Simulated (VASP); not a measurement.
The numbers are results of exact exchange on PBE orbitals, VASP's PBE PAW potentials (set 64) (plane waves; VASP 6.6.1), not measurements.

The input files of a VASP run:

POSCAR:
```
LiCl
3.7289740
  0.0000000000   0.7071068342   0.7071068342
  0.7071068342   0.0000000000   0.7071068342
  0.7071068342   0.7071068342   0.0000000000
Li Cl
1 1
Cartesian
  0.0000000000   0.0000000000   0.0000000000
  0.7071068342   0.7071068342   0.7071068342
```

File KPOINTS:
```
Automatic mesh
0
Gamma
4 4 4
0 0 0
```

INCAR:
```
ENCUT = 500   ! plane-wave cut-off (eV)
LASPH = .TRUE.   ! aspherical one-centre terms
PRECFOCK = Normal
ALDAC = 0.0
SIGMA = 0.01
ALGO = Eigenval
LHFCALC = .TRUE.
LREAL = .FALSE.
LWAVE = .FALSE.
LCHARG = .FALSE.
AGGAC = 0.0
AEXX = 1.0
ISYM = 3
EDIFF = 1E-8   ! SCF stop (eV)
ISMEAR = 0   ! Gaussian
SYSTEM = LiCl
NELM = 1   ! most electronic steps
PREC = Normal
GGA = PE   ! PBE
```

POTCAR, in this order: Li_sv_GW Cl_GW (PBE.64 set). Program: vasp_std. Read from the step before: WAVECAR.

The run wrote:

**OUTCAR**
```
 ion  position               nearest neighbor table
   1  0.000  0.000  0.000-
   2  0.500  0.500  0.500-
  LATTYP: Found a face centered cubic cell.
 ALAT       =     5.2735660000
 Subroutine PRICEL returns:
 Original cell was already a primitive cell.
 Subroutine GETGRP returns: Found 48 space group operations
The static configuration has the point symmetry O_h .
The dynamic configuration has the point symmetry O_h .
 Subroutine INISYM returns: Found 48 space group operations
 Subroutine IBZKPT returns following result:
 Found      8 irreducible k-points:

 Following reciprocal coordinates:
            Coordinates               Weight
  0.000000  0.000000  0.000000      1.000000
  0.250000  0.000000  0.000000      8.000000
  0.500000  0.000000  0.000000      4.000000
  0.250000  0.250000  0.000000      6.000000
  0.500000  0.250000  0.000000     24.000000
 -0.250000  0.250000  0.000000     12.000000
  0.500000  0.500000  0.000000      3.000000
 -0.250000  0.500000  0.250000      6.000000
 Subroutine IBZKPT_HF returns following result:
   k-points           NKPTS =      8   k-points in BZ     NKDIM =     64   number of bands    NBANDS=      9
   number of dos      NEDOS =    301   number of ions     NIONS =      2
   total plane-waves  NPLWV =   8000
   dimension x,y,z NGX =    20 NGY =   20 NGZ =   20
   dimension x,y,z NGXF=    40 NGYF=   40 NGZF=   40
   ions per type =               1   1
   PREC   = normal    normal or accurate (medium, high low for compatibility)
   ISTART =      1    job   : 0-new  1-cont  2-samecut
   ICHARG =      0    charge: 1-file 2-atom 10-const
   ISPIN  =      1    spin polarized calculation?
   LNONCOLLINEAR =      F non collinear calculations
   LSORBIT =      F    spin-orbit coupling
   INIWAV =      1    electr: 0-lowe 1-rand  2-diag
   ENCUT  =  500.0 eV  36.75 Ry    6.06 a.u.   6.80  6.80  6.80*2*pi/ulx,y,z
   NELM   =      1;   NELMIN=  2; NELMDL=  0     # of ELM steps
   EDIFF  = 0.1E-07   stopping-criterion for ELM
   LREAL  =      F    real-space projection
   NLSPLINE    = F    spline interpolate recip. space projectors
   LMAXMIX     =    2 max onsite mixed and CHGCAR
   VOSKOWN=      0    Vosko Wilk Nusair interpolation
   EDIFFG = 0.1E-06   stopping-criterion for IOM
   NSW    =      0    number of steps for IOM
   NBLOCK =      1;   KBLOCK =      1    inner block; outer block
   IBRION =     -1    ionic relax: 0-MD 1-quasi-New 2-CG
   NFREE  =      0    steps in history (QN), initial steepest desc. (CG)
   ISIF   =      0    stress and relaxation
   ISYM   =      3    0-nonsym 1-usesym 2-fastsym
   TEIN   =    0.0    initial temperature
   TEBEG  =    0.0;   TEEND  =   0.0 temperature during run
   SMASS  =  -3.00    Nose mass-parameter (am)
   PSTRESS=    0.0 pullay stress
   NELECT =      10.0000    total number of electrons
   EFERMI =   0.00;   METHOD = LEGACY
   ISMEAR =     0;   SIGMA  =   0.01  broadening in eV -4-tet -1-fermi 0-gaus
   IALGO  =      3    algorithm
   LDIAG  =      T    sub-space diagonalisation (order eigenvalues)
   IMIX   =      1    mixing-type and parameters
     AMIX     =   0.40;   BMIX     =  1.00
     AMIX_MAG =   1.60;   BMIX_MAG =  1.00
     AMIN     =   0.10
   GGA     = PE    functional components
   VOSKOWN =     0    Vosko Wilk Nusair interpolation
   LHFCALC =     T    Hartree Fock is set to
   NKREDX  =     1    reduce k-point grid by
   AEXX    =    1.0000 exact exchange contribution
   HFSCREEN=    0.0000 screening length (either q_TF or 0.3 A-1)
   HFRCUT  =    0.0000 spherical cutoff for potential kernel
   AGGAX   =    0.0000 GGA exchange part
   ALDAC   =    0.0000 LDA correlation
   AGGAC   =    0.0000 GGA correlation
...
```

OSZICAR:
```
       N       E                     dE             d eps       ncg     rms          rms(c)
EIG:   1    -0.146908376648E+02   -0.14691E+02    0.00000E+00     0   0.000E+00
   1 F= -.14690838E+02 E0= -.14690838E+02  d E =-.124119E-46
```

OUTCAR:
```
------------------------ aborting loop because EDIFF is reached ----------------------------------------
  volume of cell :       36.67
      direct lattice vectors                 reciprocal lattice vectors
     0.000000000  2.636783000  2.636783000    -0.189625009  0.189625009  0.189625009
     2.636783000  0.000000000  2.636783000     0.189625009 -0.189625009  0.189625009
     2.636783000  2.636783000  0.000000000     0.189625009  0.189625009 -0.189625009
  FREE ENERGIE OF THE ION-ELECTRON SYSTEM (eV)
  ---------------------------------------------------
  free  energy   TOTEN  =       -14.6908376648 eV

  energy  without entropy=      -14.6908376648  energy(sigma->0) =      -14.69083766

  exchange ACFDT corr.  =         0.00000000  see jH, gK, PRB 81, 115126
```
(Selected blocks of OUTCAR.)

OUTCAR:
```
 val. band max:       -4.6977967025   @ k =   0.0000   0.0000   0.0000

 cond. band min:       9.7163410076   @ k =   0.0000   0.0000   0.0000


 Fermi energy:        -0.3497893637

 k-point     1 :       0.0000    0.0000    0.0000
  band No.  band energies     occupation
      1     -59.8426      2.00000
      2     -22.9138      2.00000
      3      -4.6978      2.00000
      4      -4.6978      2.00000
      5      -4.6978      2.00000
      6       9.7163      0.00000
      7      16.4395      0.00000
      8      16.4395      0.00000
      9      16.4395      0.00000

 k-point     2 :       0.2500    0.0000    0.0000
  band No.  band energies     occupation
      1     -59.8405      2.00000
      2     -22.6043      2.00000
      3      -6.5417      2.00000
      4      -4.8597      2.00000
      5      -4.8597      2.00000
      6      10.8783      0.00000
      7      15.1769      0.00000
      8      15.1769      0.00000
      9      15.1953      0.00000

 k-point     3 :       0.5000    0.0000    0.0000
  band No.  band energies     occupation
      1     -59.8376      2.00000
      2     -22.2616      2.00000
      3      -8.0963      2.00000
      4      -5.0148      2.00000
      5      -5.0148      2.00000
      6      10.5032      0.00000
      7      13.8667      0.00000
      8      13.8667      0.00000
      9      17.3893      0.00000

 k-point     4 :       0.2500    0.2500    0.0000
  band No.  band energies     occupation
      1     -59.8403      2.00000
      2     -22.4911      2.00000
      3      -6.4160      2.00000
      4      -5.3750      2.00000
      5      -5.3750      2.00000
      6      12.2515      0.00000
      7      14.0667      0.00000
      8      13.6290      0.00000
      9      17.1403      0.00000

 k-point     5 :       0.5000    0.2500    0.0000
  band No.  band energies     occupation
      1     -59.8376      2.00000
      2     -22.1338      2.00000
      3      -7.6327      2.00000
...
```

The energy is the exact-exchange (Hartree-Fock) energy on PBE orbitals and holds no correlation energy.

The compound is LiCl in the rock salt structure. This cell is one point of a volume scan, at 1.08 of the reference volume. The k-mesh is coarse (spacing up to 0.52 per Å, 2π included), so the numbers may not be converged in it.
